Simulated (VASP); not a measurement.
VASP input:

KPOINTS:
```
Automatic mesh
0
Gamma
5 5 5
0 0 0
```

**POSCAR**
```
MnS
1
    5.2200000000     2.6100000000     2.6100000000
    2.6100000000     5.2200000000     2.6100000000
    2.6100000000     2.6100000000     5.2200000000
Mn S
2 2
Direct
  0.0000000000   0.0000000000   0.0000000000
  0.5000000000   0.5000000000   0.5000000000
  0.2500000000   0.2500000000   0.2500000000
  0.7500000000   0.7500000000   0.7500000000
```

### INCAR
```
SYSTEM = MnS
PREC = Accurate
ENCUT = 400
EDIFF = 1E-6
NELM = 100
ALGO = Normal
LREAL = .FALSE.
LASPH = .TRUE.
ISMEAR = 0
SIGMA = 0.05
GGA = PE
LMAXMIX = 4
ISPIN = 2
MAGMOM = 1.0 1.0 1.0 1.0 1.0 1.0
LORBIT = 10
LWAVE = .FALSE.
LCHARG = .FALSE.
ISIF = 2
```

POTCAR, in this order: Mn_pv S (PBE.64 set). Program: vasp_std.

### Question
One line in this input has a formal mistake. Which, and does that mistake change the result here?

### Answer
MAGMOM holds more values than there are atoms. The surplus values change nothing here: the run (PBE GGA, plane waves, VASP's PBE PAW potentials (set 64)) converges to the same energy and pressure as with four values of 1.0. Both runs start from parallel moments and end ferromagnetic, though, not in the antiferromagnetic order of rock salt MnS. That order needs opposite signs on the two Mn atoms.
File OSZICAR:
```
       N       E                     dE             d eps       ncg     rms          rms(c)
DAV:   1     0.317096732163E+03    0.31710E+03   -0.18788E+04  2156   0.137E+03
DAV:   2    -0.153307409301E+01   -0.31863E+03   -0.31044E+03  1960   0.391E+02
DAV:   3    -0.264206700435E+02   -0.24888E+02   -0.24197E+02  2331   0.108E+02
DAV:   4    -0.272372352599E+02   -0.81657E+00   -0.81185E+00  2306   0.181E+01
DAV:   5    -0.272551404074E+02   -0.17905E-01   -0.17883E-01  2258   0.301E+00    0.220E+01
DAV:   6    -0.289731609219E+02   -0.17180E+01   -0.52358E+01  2292   0.571E+01    0.205E+01
DAV:   7    -0.275320442142E+02    0.14411E+01   -0.94660E+00  2164   0.367E+01    0.111E+01
DAV:   8    -0.280883272375E+02   -0.55628E+00   -0.10170E+00  2334   0.769E+00    0.627E+00
DAV:   9    -0.280926325346E+02   -0.43053E-02   -0.33633E-01  2310   0.407E+00    0.368E+00
DAV:  10    -0.281016496901E+02   -0.90172E-02   -0.23467E-01  2211   0.312E+00    0.245E+00
DAV:  11    -0.281287928634E+02   -0.27143E-01   -0.49255E-02  2163   0.214E+00    0.113E+00
DAV:  12    -0.281328420654E+02   -0.40492E-02   -0.87112E-03  2289   0.946E-01    0.271E-01
DAV:  13    -0.281329739537E+02   -0.13189E-03   -0.31526E-03  2147   0.251E-01    0.123E-01
DAV:  14    -0.281329619251E+02    0.12029E-04   -0.21074E-04  2243   0.106E-01    0.128E-01
DAV:  15    -0.281330304214E+02   -0.68496E-04   -0.91908E-05  2108   0.759E-02    0.426E-02
DAV:  16    -0.281330367988E+02   -0.63774E-05   -0.16284E-05  2110   0.364E-02    0.164E-02
DAV:  17    -0.281330358884E+02    0.91040E-06   -0.22416E-06  1508   0.764E-03
   1 F= -.28133036E+02 E0= -.28132971E+02  d E =-.129999E-03  mag=     9.3307
```

The compound is MnS in the rock salt structure, in a cell that can hold AFM-II order but was run ferromagnetic. The cell was not relaxed at this level.
